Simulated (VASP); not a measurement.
A cell of KI (rock salt) near equilibrium:

```
CELL_PARAMETERS angstrom
      0.00000     3.59309     3.59309
      3.59309     0.00000     3.59309
      3.59309     3.59309     0.00000
ATOMIC_POSITIONS crystal
  K  0.00000 0.00000 0.00000
  I  0.50000 0.50000 0.50000
```

Calculation: PBE GGA, VASP's PBE PAW potentials (set 64) (plane waves; VASP 6.6.1).

Unless said otherwise, spin-orbit coupling is left out, though it shifts the bands of the heavy elements here.

| run | ΔE (meV/atom) | σxx | σyy | σzz | largest shear component, with its sign (GPa) | gap (eV) |
|---|---|---|---|---|---|---|
| as it is | 0.0 | 0.00 | 0.00 | 0.00 | 0.00 | 3.85 |
| after one change | 8.6 | 1.06 | 0.25 | 1.06 | 0.00 | 3.98 |
Stress is in GPa, positive when the cell is compressed; gaps are those on the k-mesh, and 0.00 means metallic.

Which change was made?
A) biaxial strain of -3.0 % in the xz plane
B) shear strain γ_yz = +1.0 %
C) uniaxial strain of -1.5 % along y
D) isotropic strain of -3.0 %

A, biaxial strain of -3.0 % in the xz plane

The compound is KI in the rock salt structure.
